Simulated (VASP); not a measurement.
LaSb in VASP 6.6.1, single-point calculation

INCAR

```
LREAL = .FALSE.
NSW = 0
ISIF = 2
LASPH = .TRUE.
SIGMA = 2
GGA = PE
IBRION = -1
EDIFF = 1E-7
PREC = Accurate
NBANDS = 15
ISMEAR = 1
LCHARG = .FALSE.
LWAVE = .FALSE.
NELM = 55
ENCUT = 520
```

KPOINTS

```
KPOINTS created by Atomic Simulation Environment
0
Gamma
6 6 6
0 0 0
```

POSCAR

```
La Sb
 1.0000000000000000
     0.0974708620000000    3.7344433241999999    3.7344433241999999
     3.7344433241999999    0.0974708620000000    3.7344433241999999
     3.7344433241999999    3.7344433241999999    0.0974708620000000
 La  Sb
   1   1
Cartesian
  0.0192094404570477  0.0192094404570477  0.0192094404570477
  1.8723799371429515  1.8723799371429515  1.8723799371429515
```

The recommended PBE PAW datasets give the neutral cell 16 valence electrons.

Command

```
mpirun -np 1 vasp_std
```

**Question.** How does this run end, and what does it give?

**Answer.** It converged. Results: gap between bands v and c on the k mesh 1.41 eV; least direct gap on the k mesh 1.43 eV; pressure -0.9 GPa; largest force 0.04 eV/Å. Band v is the last that the valence electrons fill when counted band by band, and c is the next.

OSZICAR

```
N       E                     dE             d eps       ncg     rms          rms(c)
DAV:   1     0.140749532351E+03    0.14075E+03   -0.51313E+03   960   0.107E+03
DAV:   2     0.746789858889E+01   -0.13328E+03   -0.12594E+03  1306   0.174E+02
DAV:   3    -0.880699678448E+01   -0.16275E+02   -0.15860E+02  1429   0.102E+02
DAV:   4    -0.977877898144E+01   -0.97178E+00   -0.96568E+00  1736   0.210E+01
DAV:   5    -0.980763896013E+01   -0.28860E-01   -0.28609E-01  1306   0.334E+00    0.324E+00
DAV:   6    -0.954928876386E+01    0.25835E+00   -0.63533E-01  1664   0.514E+00    0.288E+00
DAV:   7    -0.953896919042E+01    0.10320E-01   -0.42921E-01  1913   0.425E+00    0.200E+00
DAV:   8    -0.949665471722E+01    0.42314E-01   -0.23472E-01  1707   0.425E+00    0.124E+00
DAV:   9    -0.949883979524E+01   -0.21851E-02   -0.44052E-02  1614   0.185E+00    0.255E-01
DAV:  10    -0.949866593322E+01    0.17386E-03   -0.41140E-03  1769   0.516E-01    0.170E-01
...
DAV:  22    -0.949875078176E+01    0.57640E-06    0.57759E-06   858   0.327E-04    0.851E-05
DAV:  23    -0.949875011756E+01    0.66420E-06    0.66548E-06   767   0.198E-04    0.239E-04
DAV:  24    -0.949874958818E+01    0.52938E-06    0.53146E-06   732   0.159E-04    0.171E-04
DAV:  25    -0.949874916378E+01    0.42440E-06    0.42536E-06   746   0.214E-04    0.193E-04
DAV:  26    -0.949874891254E+01    0.25125E-06    0.25094E-06   718   0.104E-04    0.192E-04
DAV:  27    -0.949874806942E+01    0.84312E-06    0.84779E-06   718   0.143E-04    0.327E-04
DAV:  28    -0.949874744986E+01    0.61956E-06    0.62163E-06   662   0.473E-05    0.279E-04
DAV:  29    -0.949874720485E+01    0.24501E-06    0.24546E-06   641   0.111E-04    0.275E-04
DAV:  30    -0.949874711388E+01    0.90970E-07    0.91342E-07   592   0.184E-04
   1 F= -.94987471E+01 E0= -.96453090E+01  d E =0.439686E+00
```

These settings aren't sound, so the numbers aren't properties of the crystal.

The fault: smearing far too wide.

On sound settings PBE gives a gap of 1.34 eV on its mesh and a pressure of -1.1 GPa for the intended cell. This run's energy (σ→0) differs from it by 415 meV an atom.

Timing: the VASP run behind this (2 atoms in its input) needed 50 s (wall time) on one MPI rank of Intel Xeon 6975P-C. The host was shared with other jobs, which can slow a run.
